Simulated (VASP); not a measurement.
All values below come from PBEsol GGA, VASP's PBE PAW potentials (set 64) (plane waves; VASP). For the alloy's cell: Numerical set-up: 400 eV cut-off, 8×8×2 Γ-centred mesh, tetrahedra with Blöchl corrections, potentials Zn S Cd.

| end member | E (eV/atom) | V (Å³/atom) | gap (eV) |
|---|---|---|---|
| CdS (zinc blende) | -3.4060 | 24.72 | 1.01 |
| ZnS (zinc blende) | -3.7936 | 19.20 | 2.09 |

An ordered cell with a fraction 0.25 of the second end member relaxes to

```cif
data_Cd3S4Zn
_chemical_formula_sum 'Zn1 S4 Cd3'
_space_group_name_H-M_alt 'P 1'
_space_group_IT_number 1
_cell_length_a 4.02935
_cell_length_b 4.02935
_cell_length_c 16.19307
_cell_angle_alpha 60.154
_cell_angle_beta 60.154
_cell_angle_gamma 60.000
loop_
_space_group_symop_operation_xyz
  'x, y, z'
loop_
_atom_site_label
_atom_site_type_symbol
_atom_site_fract_x
_atom_site_fract_y
_atom_site_fract_z
_atom_site_occupancy
Zn1 Zn 0.99910 0.99910 0.00068 1
S1 S 0.26727 0.26727 0.04954 1
S2 S 0.25401 0.25401 0.30949 1
S3 S 0.24229 0.24229 0.56828 1
S4 S 0.23182 0.23182 0.82614 1
Cd1 Cd 0.01368 0.01368 0.23974 1
Cd2 Cd 0.00167 0.00167 0.49874 1
Cd3 Cd 0.99016 0.99016 0.75738 1
```

Estimate the mixing energy, the deviation from a linear volume and the gap.

Its energy is -3.4789 eV/atom, so the mixing energy is 24 meV/atom. The volume of 23.29 Å³/atom lies -0.2 % from the linear mean. The gap is 1.11 eV against a linear mean of 1.28 eV, a bowing parameter of 0.9 eV for this ordering.
